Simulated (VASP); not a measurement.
Calculation: PBEsol GGA, VASP's PBE PAW potentials (set 64) (plane waves; VASP).

Input for VASP

File KPOINTS:
```
Automatic mesh
0
Gamma
7 7 4
0 0 0
```

**INCAR**
```
LWAVE  =  F
LASPH  =  T
SYSTEM  =  ZrS2
SIGMA  =  0.01
LREAL  =  F   ! projection in real space or not
EDIFF  =  1E-8   ! SCF stop (eV)
ISMEAR  =  0
PREC  =  Accurate
ALGO  =  Normal
GGA  =  PS
LCHARG  =  F
LEPSILON  =  T
ENCUT  =  400
NELM  =  100   ! most electronic steps
LMAXMIX  =  4   ! l cut-off of mixed one-centre charges
```

### POSCAR
```
ZrS2
1
    1.8148408038    -3.1433965014     0.0000000000
    1.8148408038     3.1433965014     0.0000000000
    0.0000000000     0.0000000000     5.8256052201
Zr S
1 2
Direct
 -0.0000000000  -0.0000000000  -0.0000000000
  0.3333330000   0.6666670000   0.2492107891
  0.6666670000   0.3333330000   0.7507892109
```

POTCAR, in this order: Zr_sv S (PBE.64 set). Program: vasp_std.

What VASP printed:

### OSZICAR
```
...
RMM:  18    -0.295826849433E+01   -0.10504E-07   -0.22307E-06  1141   0.273E-04
RMM:  19    -0.295826848815E+01    0.61819E-08   -0.14975E-06  1075   0.265E-04
RMM:  20    -0.295826849093E+01   -0.27748E-08   -0.14805E-08  1051   0.261E-04
 Linear response to external field (no local field effect), progress :
  Direction:   3
       N       E                     dE             d eps       ncg     rms          rms(c)
RMM:   1    -0.136294168552E+01   -0.13629E+01   -0.72922E+00  1983   0.608E+00
RMM:   2    -0.150303974642E+01   -0.14010E+00   -0.80382E-02  1742   0.123E+00
RMM:   3    -0.150910456381E+01   -0.60648E-02   -0.20265E-02  1981   0.401E-01
RMM:   4    -0.150976234162E+01   -0.65778E-03   -0.34232E-03  2058   0.143E-01
RMM:   5    -0.150983837993E+01   -0.76038E-04   -0.46613E-04  2072   0.563E-02
RMM:   6    -0.150985509864E+01   -0.16719E-04   -0.10190E-04  2028   0.237E-02
RMM:   7    -0.150985785168E+01   -0.27530E-05   -0.18968E-05  2015   0.110E-02
RMM:   8    -0.150985851501E+01   -0.66333E-06   -0.31689E-06  1947   0.519E-03
RMM:   9    -0.150985866549E+01   -0.15049E-06   -0.13104E-05  1904   0.267E-03
RMM:  10    -0.150985870367E+01   -0.38171E-07    0.69675E-06  1892   0.141E-03
RMM:  11    -0.150985871953E+01   -0.15867E-07   -0.44024E-06  1801   0.813E-04
RMM:  12    -0.150985871954E+01   -0.76303E-11    0.30032E-06  1573   0.514E-04
RMM:  13    -0.150985872132E+01   -0.17774E-08   -0.13318E-06  1421   0.385E-04
RMM:  14    -0.150985872060E+01    0.71492E-09    0.93369E-07  1316   0.316E-04
RMM:  15    -0.150985871958E+01    0.10237E-08   -0.73080E-07  1204   0.283E-04
RMM:  16    -0.150985871774E+01    0.18377E-08    0.36233E-08  1123   0.269E-04
 Linear response to external field, progress :
  Direction:   1
       N       E                     dE             d eps       ncg     rms          rms(c)
RMM:   1    -0.221919355161E+01   -0.22192E+01   -0.14114E+01  4202   0.656E+00
RMM:   2    -0.248102348081E+01   -0.26183E+00   -0.20947E-01  3862   0.158E+00    0.231E+00
RMM:   3    -0.237422381507E+01    0.10680E+00   -0.31387E-01  4104   0.233E+00    0.115E+00
RMM:   4    -0.241063447278E+01   -0.36411E-01   -0.16175E-01  4123   0.179E+00    0.395E-01
RMM:   5    -0.244533232554E+01   -0.34698E-01   -0.26475E-02  4032   0.618E-01    0.706E-02
RMM:   6    -0.244588512436E+01   -0.55280E-03   -0.85823E-03  4272   0.269E-01    0.403E-02
RMM:   7    -0.244821829984E+01   -0.23332E-02   -0.48771E-03  4325   0.136E-01    0.142E-02
RMM:   8    -0.244834653839E+01   -0.12824E-03   -0.22103E-03  4670   0.593E-02    0.870E-03
RMM:   9    -0.244860982274E+01   -0.26328E-03   -0.14544E-03  4536   0.282E-02    0.286E-03
RMM:  10    -0.244862705087E+01   -0.17228E-04   -0.71373E-04  4859   0.134E-02    0.223E-03
RMM:  11    -0.244865624233E+01   -0.29191E-04   -0.42863E-04  4589   0.698E-03    0.137E-03
RMM:  12    -0.244869893892E+01   -0.42697E-04   -0.21134E-04  4620   0.426E-03    0.310E-04
RMM:  13    -0.244868001907E+01    0.18920E-04   -0.13163E-04  4855   0.218E-03    0.370E-04
RMM:  14    -0.244868734294E+01   -0.73239E-05   -0.62215E-05  4682   0.126E-03    0.516E-05
RMM:  15    -0.244869037460E+01   -0.30317E-05   -0.39848E-05  4875   0.770E-04    0.356E-05
RMM:  16    -0.244868980279E+01    0.57181E-06   -0.15239E-05  4362   0.488E-04    0.236E-05
RMM:  17    -0.244869154114E+01   -0.17383E-05   -0.87495E-06  4153   0.389E-04    0.384E-05
RMM:  18    -0.244869034760E+01    0.11935E-05   -0.11066E-06  3649   0.327E-04    0.177E-05
RMM:  19    -0.244869081262E+01   -0.46502E-06   -0.18271E-06  3304   0.298E-04    0.739E-06
 Linear response to external field, progress :
  Direction:   2
       N       E                     dE             d eps       ncg     rms          rms(c)
RMM:   1    -0.222699857362E+01   -0.22270E+01   -0.14192E+01  4255   0.653E+00
RMM:   2    -0.248068016159E+01   -0.25368E+00   -0.20801E-01  3917   0.156E+00    0.231E+00
RMM:   3    -0.237429402198E+01    0.10639E+00   -0.31798E-01  4143   0.233E+00    0.115E+00
RMM:   4    -0.241071435959E+01   -0.36420E-01   -0.16237E-01  4176   0.179E+00    0.396E-01
RMM:   5    -0.244550374296E+01   -0.34789E-01   -0.17150E-02  4078   0.624E-01    0.740E-02
RMM:   6    -0.244580278045E+01   -0.29904E-03   -0.61501E-03  4372   0.274E-01    0.409E-02
RMM:   7    -0.244816012452E+01   -0.23573E-02   -0.39507E-03  4422   0.138E-01    0.149E-02
RMM:   8    -0.244834409887E+01   -0.18397E-03   -0.27304E-03  4791   0.597E-02    0.901E-03
RMM:   9    -0.244863382157E+01   -0.28972E-03   -0.15916E-03  4642   0.282E-02    0.232E-03
RMM:  10    -0.244860082076E+01    0.33001E-04   -0.87038E-04  4914   0.129E-02    0.275E-03
RMM:  11    -0.244865285943E+01   -0.52039E-04   -0.49604E-04  4690   0.681E-03    0.129E-03
RMM:  12    -0.244866477199E+01   -0.11913E-04   -0.25782E-04  4952   0.363E-03    0.629E-04
RMM:  13    -0.244866612150E+01   -0.13495E-05   -0.16372E-04  4968   0.192E-03    0.443E-04
RMM:  14    -0.244867729560E+01   -0.11174E-04   -0.79714E-05  4763   0.121E-03    0.367E-05
RMM:  15    -0.244867649981E+01    0.79579E-06   -0.53528E-05  4904   0.686E-04    0.823E-05
RMM:  16    -0.244867877599E+01   -0.22762E-05   -0.24744E-05  4711   0.479E-04    0.120E-05
RMM:  17    -0.244867958865E+01   -0.81266E-06   -0.15822E-05  4103   0.358E-04    0.739E-06
 Linear response to external field, progress :
  Direction:   3
       N       E                     dE             d eps       ncg     rms          rms(c)
RMM:   1    -0.136294168552E+01   -0.13629E+01   -0.72922E+00  1983   0.608E+00
RMM:   2    -0.150304079167E+01   -0.14010E+00   -0.80392E-02  1734   0.122E+00    0.297E+00
RMM:   3    -0.101051671864E+01    0.49252E+00   -0.14741E+00  1696   0.407E+00    0.103E+00
RMM:   4    -0.998700725856E+00    0.11816E-01   -0.11010E-01  1753   0.119E+00    0.586E-01
RMM:   5    -0.101452356540E+01   -0.15823E-01   -0.20504E-02  1613   0.727E-01    0.150E-01
RMM:   6    -0.102197920888E+01   -0.74556E-02   -0.52319E-03  1898   0.247E-01    0.146E-01
RMM:   7    -0.102477888846E+01   -0.27997E-02   -0.15410E-03  1721   0.155E-01    0.306E-02
RMM:   8    -0.102641394394E+01   -0.16351E-02   -0.51901E-04  1923   0.685E-02    0.152E-02
RMM:   9    -0.102677313157E+01   -0.35919E-03   -0.96441E-04  1985   0.401E-02    0.695E-03
RMM:  10    -0.102687893803E+01   -0.10581E-03   -0.85023E-04  2108   0.201E-02    0.335E-03
RMM:  11    -0.102693778009E+01   -0.58842E-04   -0.51049E-04  2023   0.121E-02    0.164E-03
RMM:  12    -0.102692059523E+01    0.17185E-04   -0.16605E-04  2088   0.631E-03    0.834E-04
RMM:  13    -0.102691796270E+01    0.26325E-05   -0.23506E-04  2041   0.386E-03    0.940E-04
RMM:  14    -0.102690439665E+01    0.13566E-04   -0.67382E-05  2063   0.233E-03    0.217E-04
RMM:  15    -0.102689557705E+01    0.88196E-05    0.86139E-05  2146   0.134E-03    0.193E-04
RMM:  16    -0.102690976011E+01   -0.14183E-04   -0.40940E-05  2069   0.851E-04    0.525E-04
RMM:  17    -0.102690221570E+01    0.75444E-05   -0.67131E-05  1903   0.696E-04    0.140E-04
RMM:  18    -0.102689828751E+01    0.39282E-05    0.38174E-05  2037   0.465E-04    0.115E-04
RMM:  19    -0.102689893705E+01   -0.64954E-06   -0.42070E-05  1828   0.293E-04    0.116E-04
RMM:  20    -0.102689925117E+01   -0.31412E-06   -0.11252E-05  1504   0.239E-04    0.563E-05
RMM:  21    -0.102689835047E+01    0.90070E-06   -0.47158E-07  1185   0.207E-04    0.293E-05
RMM:  22    -0.102689876771E+01   -0.41724E-06    0.46589E-07   976   0.189E-04    0.101E-05
RMM:  23    -0.102689887413E+01   -0.10642E-06    0.59495E-07   891   0.184E-04    0.493E-06
```

### OUTCAR
```
------------------------ aborting loop because EDIFF is reached ----------------------------------------

 HEAD OF MICROSCOPIC STATIC DIELECTRIC TENSOR (INDEPENDENT PARTICLE, excluding Hartree and local field effects)
 ------------------------------------------------------
          14.589075     0.000000     0.000000
           0.000000    14.589075    -0.000000
          -0.000000     0.000000     9.220980
 ------------------------------------------------------

 MACROSCOPIC STATIC DIELECTRIC TENSOR (including local field effects in DFT)
 ------------------------------------------------------
          13.738917     0.000000    -0.000000
           0.000000    13.738917     0.000000
           0.000000     0.000000     6.212590
 ------------------------------------------------------

 PIEZOELECTRIC TENSOR (including local field effects)  for field in x, y, z        (e  Angst)
          XX          YY          ZZ          XY          YZ          ZX
  --------------------------------------------------------------------------------
  x     0.00000     0.00000     0.00000     0.00000     0.00000     0.00000
  y     0.00000     0.00000     0.00000     0.00000     0.00000     0.00000
  z     0.00000     0.00000     0.00000     0.00000     0.00000     0.00000

 PIEZOELECTRIC TENSOR (including local field effects)  for field in x, y, z        (C/m^2)
          XX          YY          ZZ          XY          YZ          ZX
  --------------------------------------------------------------------------------
  x     0.00000     0.00000     0.00000     0.00000     0.00000     0.00000
  y     0.00000     0.00000     0.00000     0.00000     0.00000     0.00000
  z     0.00000     0.00000     0.00000     0.00000     0.00000     0.00000

 BORN EFFECTIVE CHARGES (including local field effects) (in |e|, cummulative output)
 ---------------------------------------------------------------------------------
 ion    1
    1     7.52699     0.00000     0.00000
    2     0.00000     7.52699     0.00000
    3    -0.00000     0.00000     2.02467
 ion    2
    1    -3.76350     0.00000     0.00000
    2     0.00000    -3.76350     0.00000
    3    -0.00000     0.00000    -1.01233
 ion    3
    1    -3.76350     0.00000     0.00000
    2     0.00000    -3.76350     0.00000
    3     0.00000     0.00000    -1.01233
```
(Selected blocks of OUTCAR.)

The dielectric response may not be converged in the k-mesh; for small gaps it tends to come out too large. Tensors are in the Cartesian frame of the cell as typed. Without a dispersion term in the relaxation, distances and binding between the weakly bound layers, chains or molecules are unreliable, and so is what depends on them.

The compound is ZrS2 in the 1T layered structure. It was relaxed first.
